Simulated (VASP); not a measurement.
All values below come from LDA (Ceperley-Alder, Perdew-Zunger) with spin-orbit coupling, VASP's LDA PAW potentials (set 64) (plane waves; VASP).

VASP input:

**KPOINTS**
```
kpoints
0
G
 15 15 15
```

### KPOINTS_OPT
```
k-points along high-symmetry lines
8
Line-mode
Reciprocal
  0.000000   0.000000   0.000000 ! GAMMA
  0.500000   0.000000   0.500000 ! X

  0.500000   0.000000   0.500000 ! X
  0.625000   0.250000   0.625000 ! U

  0.375000   0.375000   0.750000 ! K
  0.000000   0.000000   0.000000 ! GAMMA

  0.000000   0.000000   0.000000 ! GAMMA
  0.500000   0.500000   0.500000 ! L

  0.500000   0.500000   0.500000 ! L
  0.500000   0.250000   0.750000 ! W

  0.500000   0.250000   0.750000 ! W
  0.500000   0.000000   0.500000 ! X
```

**INCAR**
```
# general
SYSTEM      =  Ru
PREC        =  Accurate
ENCUT       =  400
LREAL       =  .False.
LASPH       =  .True.

# electronic loop
EDIFF       =  1E-6
NELM        =  100
ALGO        =  Normal
LMAXMIX     =  4

# smearing
ISMEAR      =  0
SIGMA       =  0.05

# functional
GGA_COMPAT  =  .False.

# spin
MAGMOM      =  0 0 0
LSORBIT     =  .True.

# output
LWAVE       =  .False.
LCHARG      =  .False.
```

File POSCAR:
```
Ru
1
    0.0000000000     1.8729724401     1.8729724401
    1.8729724401    -0.0000000000     1.8729724401
    1.8729724401     1.8729724401     0.0000000000
Ru
1
Direct
  0.0000000000   0.0000000000   0.0000000000
```

POTCAR, in this order: Ru_pv (LDA.64 set). Program: vasp_ncl.

Estimate the energy per atom (σ→0), band gap (over mesh and band path).

| Quantity | Value |
|---|---|
| energy per atom (σ→0) | -10.716 eV/atom |
| band gap (over mesh and band path) | none (metal, semimetal or under 0.01 eV) |

### OSZICAR
```
...
DAV:   7    -0.107222014286E+02    0.50788E-01   -0.12297E-01  6036   0.396E+00    0.116E+00
DAV:   8    -0.107183634117E+02    0.38380E-02   -0.22293E-03  5652   0.676E-01    0.688E-01
DAV:   9    -0.107162070653E+02    0.21563E-02   -0.21444E-03  5952   0.722E-01    0.776E-02
DAV:  10    -0.107161808388E+02    0.26226E-04   -0.73490E-05  5892   0.130E-01    0.160E-02
DAV:  11    -0.107161869577E+02   -0.61190E-05   -0.14091E-06  5316   0.147E-02    0.269E-03
DAV:  12    -0.107161869633E+02   -0.55031E-08   -0.11272E-07  3078   0.443E-03
   1 F= -.10716187E+02 E0= -.10715574E+02  d E =-.122669E-02  mag=     0.0000    -0.0000    -0.0000
       N       E                     dE             ncg
```

The structure comes from a computed database's Ru entry (Fm-3m); how it stands against other phases isn't given here. It was relaxed first.
